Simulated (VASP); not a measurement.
# CH₂IBr: a run that fails (NMR shieldings and orbital susceptibility)

CH₂IBr, molecule in box, 5 atoms in the cell. PBE, GIPAW shieldings; PAW potentials Br, C, I, H (PBE set).

INCAR:
```
SYSTEM = H2CIBr
ALGO     = Normal         ! electronic algorithm
EDIFF    = 1E-8           ! SCF threshold, eV
ENCUT    = 600            ! plane-wave cutoff, eV
GGA      = PE             ! functional
ISMEAR   = 0              ! smearing method
LASPH    = .TRUE.         ! aspherical terms in the spheres
LCHARG   = .FALSE.        ! write CHGCAR
LCHIMAG  = .TRUE.       
LNMR_SYM_RED= .TRUE.       
LREAL    = .FALSE.        ! projectors in reciprocal space
LWAVE    = .FALSE.        ! write WAVECAR
NELM     = 120            ! most SCF steps
NLSPLINE = .TRUE.       
PREC     = Accurate       ! precision mode
SIGMA    = 0.01           ! smearing width, eV
```

KPOINTS:
```
Automatic mesh
0
Gamma
  1 1 1
  0 0 0
```

POSCAR:
```
H2CIBr
1.0
   11.2300000000      0.0000000000      0.0000000000
    0.0000000000      9.9200000000      0.0000000000
    0.0000000000      0.0000000000     10.3000000000
Br C I H
1 1 1 2
Direct
    0.3560997355      0.4727217742      0.5326699010
    0.5195191469      0.4901411280      0.4805825262
    0.6439002645      0.4033467702      0.6118252447
    0.5400267106      0.5966532298      0.4736213612
    0.5301959092      0.4392943599      0.3881747553
```

Commands:
```
cat potpaw_PBE.64/Br/POTCAR potpaw_PBE.64/C/POTCAR potpaw_PBE.64/I/POTCAR potpaw_PBE.64/H/POTCAR > POTCAR
mpirun -np 4 vasp_gam > vasp.out
```

VASP's last message:
```
The Gamma-only version (vasp_gam) does not support the use of LCHIMAG = .TRUE.. Please use vasp_std or vasp_ncl
```

## What went wrong?

Cause: the Gamma-only program.

Changes that mend it:
```
- vasp_gam
+ vasp_std
```
